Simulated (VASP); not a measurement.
# Li (Pm-3m) in VASP: a series of runs

Runs on Li. Level: BLYP. Tasks: single point.

Everything below comes from runs of VASP 6.6.1. Logs are shortened: lines on timing, memory, paths and dates and some standing lists are left out, and cuts for length are marked.

### Step 1. The structure

Symmetry: Pm-3m, No. 221, cubic system. Conventional cell: a = 2.612 Å, b = 2.612 Å, c = 2.612 Å, α = 90.00°, β = 90.00°, γ = 90.00°. Around Li (site symmetry m-3m) lie 6 Li at 2.61 Å.

This isn't the form of Li at room conditions, which is bcc.

### Step 2. Single point, BLYP

INCAR

```
SYSTEM = Li
  PREC = Accurate
  ENCUT = 520
  EDIFF = 1E-6
  ISMEAR = -1
  SIGMA = 0.1
  LREAL = .False.
  LASPH = .True.
  NELM = 60
  ALGO = Normal
  ISIF = 2
  LWAVE = .False.
  LCHARG = .False.
  GGA = B5
  ALDAX = 1.0
  AGGAX = 1.0
  AGGAC = 1.0
  ALDAC = 0.0
  NBANDS = 8
```

KPOINTS

```
Automatic mesh
0
Gamma
  13 13 13
  0 0 0
```

POSCAR

```
Li
1.0
    2.6123638486      0.0000000000      0.0000000000
    0.0000000000      2.6123638486      0.0000000000
    0.0000000000      0.0000000000      2.6123638486
Li
1
Direct
    0.0000000000      0.0000000000      0.0000000000
```

Potentials or basis: VASP PAW PBE potentials, release 64 (Li_sv).

Command:

```
cat potpaw_PBE.64/Li_sv/POTCAR > POTCAR
mpirun -np 1 vasp_std > vasp.out
```

OUTCAR:

```text
SYSTEM = Li
   PREC = Accurate
   ENCUT = 520
   EDIFF = 1E-6
   ISMEAR = -1
   LREAL = .False.
   LASPH = .True.
   NELM = 60
   ISIF = 2
   GGA = B5

 ion  position               nearest neighbor table
   1  0.000  0.000  0.000-

  LATTYP: Found a simple cubic cell.
 ALAT       =     2.6123638486

  Lattice vectors:

 A1 = (   2.6123638486,   0.0000000000,   0.0000000000)
 A2 = (   0.0000000000,   2.6123638486,   0.0000000000)
 A3 = (   0.0000000000,   0.0000000000,   2.6123638486)

Analysis of symmetry for initial positions (statically):
=====================================================================
 Subroutine PRICEL returns:
 Original cell was already a primitive cell.

 Routine SETGRP: Setting up the symmetry group for a
 simple cubic supercell.

 Subroutine GETGRP returns: Found 48 space group operations
 (whereof 48 operations were pure point group operations)
 out of a pool of 48 trial point group operations.

The static configuration has the point symmetry O_h .

Analysis of symmetry for dynamics (positions and initial velocities):
=====================================================================
 Subroutine PRICEL returns:
 Original cell was already a primitive cell.

 Routine SETGRP: Setting up the symmetry group for a
 simple cubic supercell.

 Subroutine GETGRP returns: Found 48 space group operations
 (whereof 48 operations were pure point group operations)
 out of a pool of 48 trial point group operations.

The dynamic configuration has the point symmetry O_h .

 Subroutine INISYM returns: Found 48 space group operations
 (whereof 48 operations are pure point group operations),
 and found     1 'primitive' translations

----------------------------------------------------------------------------------------

                                     Primitive cell

  volume of cell :      17.8279

  direct lattice vectors                    reciprocal lattice vectors
     2.612363849  0.000000000  0.000000000     0.382795069  0.000000000  0.000000000
     0.000000000  2.612363849  0.000000000     0.000000000  0.382795069  0.000000000
     0.000000000  0.000000000  2.612363849     0.000000000  0.000000000  0.382795069

  length of vectors
     2.612363849  2.612363849  2.612363849     0.382795069  0.382795069  0.382795069

  position of ions in fractional coordinates (direct lattice)
     0.000000000  0.000000000  0.000000000

  ion indices of the primitive-cell ions
   primitive index   ion index
                 1           1

----------------------------------------------------------------------------------------

 KPOINTS: Automatic mesh

Automatic generation of k-mesh.
 Grid dimensions read from file:
 generate k-points for:   13   13   13

 Generating k-lattice:

  Cartesian coordinates                     Fractional coordinates (reciprocal lattice)
     0.029445775  0.000000000  0.000000000     0.076923077  0.000000000  0.000000000
     0.000000000  0.029445775  0.000000000     0.000000000  0.076923077  0.000000000
     0.000000000  0.000000000  0.029445775     0.000000000  0.000000000  0.076923077

  Length of vectors
     0.029445775  0.029445775  0.029445775

  Shift w.r.t. Gamma in fractional coordinates (k-lattice)
     0.000000000  0.000000000  0.000000000

 Subroutine IBZKPT returns following result:
 ===========================================

 Found     84 irreducible k-points:

 Following reciprocal coordinates:
            Coordinates               Weight
  0.000000  0.000000  0.000000      1.000000
  0.076923  0.000000  0.000000      6.000000
  0.153846  0.000000  0.000000      6.000000
  0.230769  0.000000  0.000000      6.000000
  0.307692  0.000000  0.000000      6.000000
  0.384615  0.000000  0.000000      6.000000
[... 16 lines left out ...]
  0.307692  0.307692  0.000000     12.000000
  0.384615  0.307692  0.000000     24.000000
 [... further k-points ...]
   k-points           NKPTS =     84   k-points in BZ     NKDIM =     84   number of bands    NBANDS=      8
   number of dos      NEDOS =    301   number of ions     NIONS =      1
   total plane-waves  NPLWV =   8000
   dimension x,y,z NGX =    20 NGY =   20 NGZ =   20
   dimension x,y,z NGXF=    40 NGYF=   40 NGZF=   40
   ions per type =               1
   NGX,Y,Z   is equivalent  to a cutoff of  12.73, 12.73, 12.73 a.u.
   NGXF,Y,Z  is equivalent  to a cutoff of  25.46, 25.46, 25.46 a.u.
 SYSTEM =  Li
   PREC   = accura    normal or accurate (medium, high low for compatibility)
   ISTART =      0    job   : 0-new  1-cont  2-samecut
   ICHARG =      2    charge: 1-file 2-atom 10-const
   ISPIN  =      1    spin polarized calculation?
   LNONCOLLINEAR =      F non collinear calculations
   LSORBIT =      F    spin-orbit coupling
   LASPH  =      T    aspherical Exc in radial PAW
   ENCUT  =  520.0 eV  38.22 Ry    6.18 a.u.   4.86  4.86  4.86*2*pi/ulx,y,z
   NELM   =     60;   NELMIN=  2; NELMDL= -5     # of ELM steps
   EDIFF  = 0.1E-05   stopping-criterion for ELM
   LREAL  =      F    real-space projection
   EDIFFG = 0.1E-04   stopping-criterion for IOM
   NSW    =      0    number of steps for IOM
   IBRION =     -1    ionic relax: 0-MD 1-quasi-New 2-CG
   NFREE  =      0    steps in history (QN), initial steepest desc. (CG)
   ISIF   =      2    stress and relaxation
   ISYM   =      2    0-nonsym 1-usesym 2-fastsym
   POTIM  = 0.5000    time-step for ionic-motion
   TEBEG  =    0.0;   TEEND  =   0.0 temperature during run
   PSTRESS=    0.0 pullay stress
   NELECT =       3.0000    total number of electrons
   NUPDOWN=      -1.0000    fix difference up-down
   EMIN   =  10.00;   EMAX   =-10.00  energy-range for DOS
   EFERMI =   0.00;   METHOD = LEGACY
   ISMEAR =    -1;   SIGMA  =   0.10  broadening in eV -4-tet -1-fermi 0-gaus
   EFERMI_NEDOS =   21; number of points for ismear=-14 and -15
   IALGO  =     38    algorithm
   IMIX   =      4    mixing-type and parameters
     AMIX     =   0.40;   BMIX     =  1.00
     AMIX_MAG =   1.60;   BMIX_MAG =  1.00
  volume/ion in A,a.u.               =      17.83       120.31
  Fermi-wavevector in a.u.,A,eV,Ry     =   0.903819  1.707971 11.114453  0.816889
  Thomas-Fermi vector in A             =   2.027191
   LORBIT       =      0    0 simple, 1 ext, 2 COOP (PROOUT), +10 PAW based schemes
   GGA     = B5    functional components
   LHFCALC =     F    Hartree Fock is set to
   AEXX    =    0.0000 exact exchange contribution
   IVDW    =     0    specifies the selected vdW correction
   LEPSILON=     F    determine dielectric tensor
   LRPA    =     F    only Hartree local field effects (RPA)
 non-spin polarized calculation
  energy-cutoff  :      520.00
  volume of cell :       17.83
 maximum number of plane-waves:       492
 NGX is ok and might be reduce to    20
   NGX =  9   NGY =  9   NGZ =  9

 number of electron       2.9999991 magnetization

 Free energy of the ion-electron system (eV)
  ---------------------------------------------------
  ext. energy  EPLUGINS =         0.00000000
  ---------------------------------------------------
  free energy    TOTEN  =        -1.44491995 eV

  energy without entropy =       -1.43421544  energy(sigma->0) =       -1.43956769

 E-fermi :   1.4005     XC(G=0):  -6.9666

 val. band max:        1.2997305592   @ k =   0.3846   0.2308   0.1538
 cond. band min:       1.4296293049   @ k =   0.4615   0.1538   0.1538
 fundamental gap:      0.1298987457
 Fermi energy:         1.4005099642

 k-point     1 :       0.0000    0.0000    0.0000
  band No.  band energies     occupation
      1     -45.9223      2.00000
      2      -2.2288      2.00000
      3      14.2937      0.00000
      4      14.2937      0.00000
      5      14.2937      0.00000
      6      17.0829      0.00000
      7      17.0829      0.00000
      8      23.9221      0.00000

 k-point     2 :       0.0769    0.0000    0.0000
  band No.  band energies     occupation
      1     -45.9204      2.00000
      2      -2.1376      2.00000
      3      12.7281      0.00000
      4      14.4062      0.00000
      5      14.4062      0.00000
      6      17.2110      0.00000
      7      18.8048      0.00000
      8      23.8254      0.00000

 k-point     3 :       0.1538    0.0000    0.0000
  band No.  band energies     occupation
      1     -45.9152      2.00000
      2      -1.8659      2.00000
      3      10.4878      0.00000
      4      14.7393      0.00000
      5      14.7393      0.00000
      6      17.5944      0.00000
      7      21.2572      0.00000
      8      23.8032      0.00000

 k-point     4 :       0.2308    0.0000    0.0000
  band No.  band energies     occupation
      1     -45.9079      2.00000
      2      -1.4208      2.00000
      3       8.3939      0.00000
      4      15.2770      0.00000
      5      15.2770      0.00000
      6      18.2304      0.00000
      7      22.0853      0.00000
      8      25.3758      0.00000

 k-point     5 :       0.3077    0.0000    0.0000
  band No.  band energies     occupation
      1     -45.9001      2.00000
      2      -0.8229      2.00000
      3       6.5464      0.00000
      4      15.9795      0.00000
      5      15.9795      0.00000
      6      19.1110      0.00000
      7      21.7334      0.00000
      8      26.0918      0.00000
[... 177 lines left out ...]
 k-point    22 :       0.4615    0.2308    0.0000
  band No.  band energies     occupation
      1     -45.8766      2.00000
      2       1.5452      0.38093
      3       4.3887      0.00000
      4      12.9930      0.00000
      5      14.2966      0.00000
      6      18.2088      0.00000
      7      23.4630      0.00000
      8      24.4148      0.00000

 k-point    23 :       0.3077    0.3077    0.0000
  band No.  band energies     occupation
      1     -45.8790      2.00000
      2       0.7727      1.99625
      3       6.3799      0.00000
      4      10.4698      0.00000
      5      15.5084      0.00000
      6      17.5895      0.00000
      7      23.6137      0.00000
      8      27.1238      0.00000

 k-point    24 :       0.3846    0.3077    0.0000
  band No.  band energies     occupation
      1     -45.8728      2.00000
      2       1.5908      0.25964
      3       5.5222      0.00000
      4      10.5370      0.00000
      5      13.8651      0.00000
      6      18.2972      0.00000
      7      24.0541      0.00000
      8      26.1682      0.00000

 [... further k-points ...]
[... 5 lines left out ...]
  --------------------------------------------------------------------------------------
  -------------------------------------------------------------------------------------
  Total        0.1968773      0.1968773      0.1968773      0.0000000     -0.0000000      0.0000000
  in kB       17.6931492     17.6931492     17.6931492      0.0000000     -0.0000000      0.0000000
  external PRESSURE =      17.6931492 kB  Pullay stress =       0.0000000 kB

 VOLUME and BASIS-vectors are now :
 -----------------------------------------------------------------------------
  energy-cutoff  :      520.00
  volume of cell :       17.83
      direct lattice vectors                 reciprocal lattice vectors
     2.612363849  0.000000000  0.000000000     0.382795069  0.000000000  0.000000000
     0.000000000  2.612363849  0.000000000     0.000000000  0.382795069  0.000000000
     0.000000000  0.000000000  2.612363849     0.000000000  0.000000000  0.382795069

 POSITION                                       TOTAL-FORCE (eV/Angst)
 -----------------------------------------------------------------------------------
      0.00000      0.00000      0.00000         0.000000      0.000000      0.000000
 -----------------------------------------------------------------------------------
    total drift:                                0.000000      0.000000      0.000000

  FREE ENERGIE OF THE ION-ELECTRON SYSTEM (eV)
  ---------------------------------------------------
  free  energy   TOTEN  =        -1.4449199462 eV

  energy  without entropy=       -1.4342154357  energy(sigma->0) =       -1.43956769
```

It took 9 s on 1 thread of Intel Xeon Platinum 8259CL at 2.50GHz (Skylake/Cascade Lake), shared host; peak memory 0.12 GiB.

Results:

| Item | Value |
| --- | --- |
| Free energy | -1.4449 eV |
| Band gap on the k mesh | none (metal or under the smearing width) |

Levels at points of the mesh, in eV from the Fermi level:
```tsv
k point	band 1	band 2	band 3	band 4	band 5
(0.00, 0.00, 0.00)	-47.32	-3.63	12.89	12.89	12.89
```

Caveat: the cutoff is under 1.25 times the usual one of these potentials, so pressure, stress and relaxed cells hold a basis-set (Pulay) error; the PAW data sets were made with another functional, which shifts forces and pressure a little.

### Step 3. Single point, BLYP

This run uses another cell than the first one, of 18.64 Å³/atom, 1.045 times its volume.

INCAR

```
SYSTEM = Li
AGGAC = 1.0
AGGAX = 1.0
ALDAC = 0.0
ALDAX = 1.0
ALGO = Normal
EDIFF = 1E-6
ENCUT = 520
GGA = B5
ISIF = 2
ISMEAR = -1
LASPH = .True.
LCHARG = .False.
LREAL = .False.
LWAVE = .False.
NBANDS = 8
NELM = 60
PREC = Accurate
SIGMA = 0.1
```

KPOINTS

```
k-points
0
Gamma
  13 13 13
  0 0 0
```

POSCAR

```
Li
1.0
    2.6513601030      0.0000000000      0.0000000000
    0.0000000000      2.6513601030      0.0000000000
    0.0000000000      0.0000000000      2.6513601030
Li
1
Direct
    0.0000000000      0.0000000000      0.0000000000
```

Potentials or basis: VASP PAW PBE potentials, release 64 (Li_sv).

Command:

```
cat potpaw_PBE.64/Li_sv/POTCAR > POTCAR
mpirun -np 1 vasp_std > vasp.out
```

It took 10 s on 1 thread of Intel Xeon Platinum 8259CL at 2.50GHz (Skylake/Cascade Lake), shared host; peak memory 0.12 GiB.

Results (log left out):

| Item | Value |
| --- | --- |
| Free energy | -1.4527 eV |
| Band gap on the k mesh | none (metal or under the smearing width) |

Levels at points of the mesh, in eV from the Fermi level:
```tsv
k point	band 1	band 2	band 3	band 4	band 5
(0.00, 0.00, 0.00)	-47.38	-3.58	12.50	12.50	12.50
```

Caveat: the cutoff is under 1.25 times the usual one of these potentials, so pressure, stress and relaxed cells hold a basis-set (Pulay) error; the PAW data sets were made with another functional, which shifts forces and pressure a little.
